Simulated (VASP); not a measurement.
Here is the system:

```
CELL_PARAMETERS angstrom
     -2.80734     2.88319     2.78723
      2.80734    -2.88319     2.78723
      2.80734     2.88319    -2.78723
ATOMIC_POSITIONS crystal
  Rb 0.00000 0.00000 0.00000
```

Method: PBE GGA, VASP's PBE PAW potentials (set 64) (plane waves; VASP). Numerical set-up: 400 eV cut-off, 8×8×8 Γ-centred mesh, first-order Methfessel-Paxton smearing of 0.10 eV, potentials Rb_sv.

Question: What does the run give for the energy per atom (σ→0)?

Answer: 
- energy per atom (σ→0) = -0.929 eV/atom

Total energies compare only between runs with the same potentials, cut-off and functional.

The compound is Rb in the bcc structure. The cell was not relaxed at this level, and the lattice is strained from cubic to body-centred orthorhombic.
